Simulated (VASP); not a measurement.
Computed with HSE06 screened hybrid, VASP's PBE PAW potentials (set 64) (plane waves; VASP 6.6.1).

Input for VASP

### POSCAR
```
Ga32As31Ge
1
   11.5222104212     0.0000000000     0.0000000000
    0.0000000000    11.5222104212     0.0000000000
    0.0000000000     0.0000000000    11.5222104212
Ga As Ge
32 31 1
Direct
  0.5008647737   0.0002082130   0.0004205172
  0.7500106190   0.2498580501   0.0010951543
  0.7501227227   0.0008731892   0.2497768730
  0.9997977416   0.0001508792   0.0002002491
  0.2504490889   0.2509412884   0.0005417605
  0.4997648570   0.4999222346   0.0011655220
  0.7491882171   0.7497820990   0.0003339595
  0.2497474791   0.9997254531   0.2505429298
  0.5030525989   0.2526859259   0.2544847271
  0.7466083467   0.4966651213   0.2536828978
  0.4998813530   0.0003487941   0.5004163963
  0.7475630761   0.2527633292   0.4980639831
  0.7493132844   0.9998305593   0.7502184290
  0.9997641276   0.4991734728   0.0003669638
  0.2501730573   0.7497696291   0.0001859359
  0.9990891427   0.2498857666   0.2498936031
  0.2511084256   0.5001071942   0.2498068757
  0.4998208503   0.7489017162   0.2500482237
  0.9998878010   0.9999871676   0.4992050758
  0.2502692108   0.2497883817   0.5002732491
  0.5025167656   0.4968201510   0.4983458814
  0.7501644673   0.7491802220   0.5000968945
  0.2502072769   0.0001202047   0.7498632048
  0.4998836474   0.2496336828   0.7496777336
  0.7501453312   0.5003192933   0.7495223275
  0.9998938170   0.7498459017   0.2507877646
  0.9993370729   0.5003190194   0.5000604350
  0.2502388144   0.7497692385   0.4991101584
  0.0001553084   0.2506707453   0.7503985503
  0.2496650214   0.4994475183   0.7504125213
  0.5007503951   0.7500300263   0.7502919413
  0.9998400187   0.7498196416   0.7498378052
  0.6242234350   0.1250916002   0.1252616142
  0.8749079537   0.3756390092   0.1251029404
  0.8751168718   0.1248721243   0.3757259547
  0.1250672950   0.1250632443   0.1249850425
  0.3752850502   0.3740625386   0.1254332161
  0.6256524359   0.6249093233   0.1250768529
  0.8750159235   0.8748621807   0.1250580314
  0.3745206838   0.1244485887   0.3746875764
  0.8751096587   0.6251083487   0.3743487515
  0.6256247199   0.1246017697   0.6254431587
  0.8755283416   0.3745079095   0.6255502063
  0.8749287293   0.1249942334   0.8750553926
  0.1249422461   0.6249172159   0.1250806609
  0.3750823955   0.8749627388   0.1250592640
  0.1249934610   0.3750871705   0.3748821895
  0.3750421234   0.6248388646   0.3758779212
  0.6250346018   0.8749280166   0.3749467599
  0.1247571528   0.1248527983   0.6251286826
  0.3744178222   0.3753618525   0.6256869000
  0.6243628236   0.6253013654   0.6254001883
  0.8749914640   0.8750612500   0.6249957727
  0.3749681659   0.1249129461   0.8753358112
  0.6249952874   0.3750108588   0.8751779127
  0.8750616713   0.6250214005   0.8752691935
  0.1249675642   0.8748438340   0.3751038434
  0.1251583065   0.6250670109   0.6249809691
  0.3749426113   0.8746975264   0.6251266345
  0.1250459889   0.3749400275   0.8754278430
  0.3750499208   0.6249082376   0.8750686420
  0.6250078835   0.8749896867   0.8753055729
  0.1250153436   0.8749958312   0.8749948331
  0.6251223580   0.3749453879   0.3765751241
```

File KPOINTS:
```
K-points
0
G
1 1 1
0 0 0
```

### INCAR
```
SYSTEM = Ga32As31Ge
PREC = Normal
ENCUT = 400
EDIFF = 1E-5
NELM = 50
ALGO = Normal
LREAL = Auto
LASPH = .TRUE.
ISMEAR = 0
SIGMA = 0.05
GGA = PE
LMAXMIX = 4
LWAVE = .FALSE.
LCHARG = .FALSE.
NELMIN = 4
ISYM = 0
NELECT = 256.0
HFSCREEN = 0.2
AEXX = 0.25
LHFCALC = .TRUE.
PRECFOCK = Fast
ISIF = 0
```

POTCAR, in this order: Ga As Ge (PBE.64 set). Program: vasp_gam. Read from the step before: WAVECAR.

The resulting files:

File OSZICAR:
```
       N       E                     dE             d eps       ncg     rms          rms(c)
DAV:   1    -0.308131289471E+03   -0.30813E+03   -0.22420E+01   322   0.126E+01    0.138E+01
DAV:   2    -0.308277740549E+03   -0.14645E+00   -0.59163E-01   355   0.115E+00    0.914E+00
DAV:   3    -0.308222175018E+03    0.55566E-01   -0.33902E-02   371   0.323E-01    0.536E+00
DAV:   4    -0.308201319141E+03    0.20856E-01   -0.15110E-02   371   0.203E-01    0.303E+00
DAV:   5    -0.308194760304E+03    0.65588E-02   -0.44943E-03   371   0.107E-01    0.170E+00
DAV:   6    -0.308192488023E+03    0.22723E-02   -0.97608E-04   356   0.563E-02    0.949E-01
DAV:   7    -0.308191694571E+03    0.79345E-03   -0.29338E-04   340   0.336E-02    0.522E-01
DAV:   8    -0.308191439029E+03    0.25554E-03   -0.11060E-04   348   0.212E-02    0.283E-01
DAV:   9    -0.308191365580E+03    0.73448E-04   -0.37108E-05   276   0.127E-02    0.152E-01
DAV:  10    -0.308191348738E+03    0.16842E-04   -0.13364E-05   196   0.804E-03    0.828E-02
DAV:  11    -0.308191347855E+03    0.88289E-06   -0.54317E-06   187   0.497E-03
   1 F= -.30819135E+03 E0= -.30819135E+03  d E =-.236129E-15
```

File OUTCAR:
```
------------------------ aborting loop because EDIFF is reached ----------------------------------------
  volume of cell :     1529.70
      direct lattice vectors                 reciprocal lattice vectors
    11.522210421  0.000000000  0.000000000     0.086788903  0.000000000  0.000000000
     0.000000000 11.522210421  0.000000000     0.000000000  0.086788903  0.000000000
     0.000000000  0.000000000 11.522210421     0.000000000  0.000000000  0.086788903
 POSITION                                       TOTAL-FORCE (eV/Angst)
 -----------------------------------------------------------------------------------
      5.77107      0.00240      0.00485         0.016033      0.005625      0.011952
      8.64178      2.87892      0.01262        -0.000604      0.001402      0.008393
      8.64307      0.01006      2.87798        -0.000290      0.007498      0.008505
     11.51988      0.00174      0.00231         0.002801      0.001690     -0.001886
      2.88573      2.89140      0.00624         0.003241      0.005653      0.007039
      5.75840      5.76021      0.01343         0.010091     -0.001004      0.001578
      8.63230      8.63915      0.00385        -0.015550     -0.008935      0.009891
      2.87764     11.51905      2.88681         0.017701      0.015278      0.025690
      5.79628      2.91150      2.93223         0.030902      0.029548     -0.006346
      8.60258      5.72268      2.92299        -0.010103     -0.014233      0.010778
      5.75974      0.00402      5.76590        -0.000366      0.018411     -0.005128
      8.61358      2.91239      5.73880        -0.043380      0.023572     -0.042951
      8.63375     11.52026      8.64417        -0.019235      0.010207     -0.009625
     11.51949      5.75158      0.00423        -0.006423     -0.020128      0.011981
      2.88255      8.63900      0.00214         0.001613      0.001192      0.001224
     11.51172      2.87924      2.87933        -0.006750     -0.000478      0.003817
      2.89332      5.76234      2.87833         0.000361     -0.005106      0.008528
      5.75904      8.62900      2.88111         0.006440     -0.006482      0.001516
     11.52092     11.52206      5.75195        -0.010357      0.007346     -0.016191
      2.88365      2.87811      5.76425         0.021310     -0.001648     -0.001371
      5.79010      5.72447      5.74205         0.041549     -0.022486     -0.049307
      8.64355      8.63221      5.76222        -0.003032     -0.008859      0.000946
      2.88294      0.00139      8.64008        -0.001249     -0.000481      0.002953
      5.75976      2.87633      8.63794        -0.000380      0.002613     -0.015066
      8.64333      5.76478      8.63615         0.001767     -0.007417     -0.012187
     11.52099      8.63988      2.88963        -0.004095     -0.008691      0.019294
     11.51457      5.76478      5.76180        -0.010082     -0.008418      0.004037
      2.88330      8.63900      5.75085         0.006212     -0.009486     -0.013773
      0.00179      2.88828      8.64625        -0.010217      0.019054     -0.008120
      2.87669      5.75474      8.64641         0.016735     -0.028532     -0.013346
      5.76975      8.64200      8.64502         0.020865     -0.011565     -0.006241
     11.52037      8.63958      8.63979         0.001156      0.002857     -0.001499
      7.19243      1.44133      1.44329         0.007215     -0.026493     -0.021602
     10.08087      4.32819      1.44146         0.018934     -0.002299     -0.014600
     10.08328      1.43880      4.32919         0.021226     -0.021936     -0.000402
      1.44105      1.44101      1.44010         0.000842     -0.000483      0.010094
      4.32411      4.31003      1.44527        -0.026066      0.015132     -0.023455
      7.20890      7.20034      1.44116        -0.007645      0.019758     -0.014685
     10.08212     10.08035      1.44094        -0.004822     -0.000112      0.006427
      4.31531      1.43392      4.31723        -0.018604     -0.017048      0.005836
     10.08320      7.20263      4.31333         0.015450      0.016239      0.009679
      7.20858      1.43569      7.20649        -0.001885     -0.016848      0.021099
     10.08802      4.31516      7.20772         0.012645      0.002850      0.019874
     10.08111      1.44021     10.08257        -0.005657      0.003256      0.003376
      1.43961      7.20043      1.44121        -0.000813      0.000203      0.005003
      4.32178     10.08150      1.44096        -0.003216      0.000119      0.008383
      1.44020      4.32183      4.31947        -0.001070     -0.002433      0.006371
      4.32131      7.19952      4.33094        -0.024654      0.025328     -0.004420
      7.20178     10.08110      4.32022        -0.001711      0.000155      0.004340
      1.43748      1.43858      7.20286        -0.001422      0.010272     -0.000903
      4.31412      4.32500      7.20930        -0.018764      0.002399      0.020673
      7.19404      7.20485      7.20599         0.003047      0.017820      0.025912
     10.08184     10.08264      7.20133        -0.006537     -0.001240      0.001892
      4.32046      1.43927     10.08580         0.006146      0.004456      0.004133
      7.20133      4.32095     10.08398        -0.000071     -0.000963     -0.000799
     10.08264      7.20163     10.08504        -0.006275     -0.001516      0.003236
      1.43990     10.08013      4.32203        -0.001655      0.000062     -0.007667
      1.44210      7.20215      7.20116        -0.002603     -0.005569      0.001611
      4.32017     10.07845      7.20284         0.010528      0.001738     -0.000340
      1.44081      4.32014     10.08686        -0.001482      0.005834      0.005100
      4.32140      7.20032     10.08273        -0.000379     -0.003462      0.004860
      7.20147     10.08182     10.08545         0.000542     -0.000094      0.005061
      1.44045     10.08189     10.08187        -0.001677     -0.001968      0.005155
      7.20279      4.32020      4.33898        -0.016233     -0.011155     -0.024328
 -----------------------------------------------------------------------------------
    total drift:                               -0.016100     -0.005352     -0.019182
  FREE ENERGIE OF THE ION-ELECTRON SYSTEM (eV)
  ---------------------------------------------------
  free  energy   TOTEN  =      -308.1913478552 eV

  energy  without entropy=     -308.1913478552  energy(sigma->0) =     -308.19134786

  exchange ACFDT corr.  =         0.00000000  see jH, gK, PRB 81, 115126
```
(Selected blocks of OUTCAR.)

The cell is charged, with a uniform compensating background. The supercell is sampled at Γ alone, which is coarse: total energies, pressure and levels can be off, energies of defects by several tenths of an eV.

The cell is a supercell with a defect, built from GaAs (zinc blende): Ge_As, charge -1. The cell's shape comes from a PBE relaxation. The run is not spin-polarised, so no state with unpaired spins was tried.
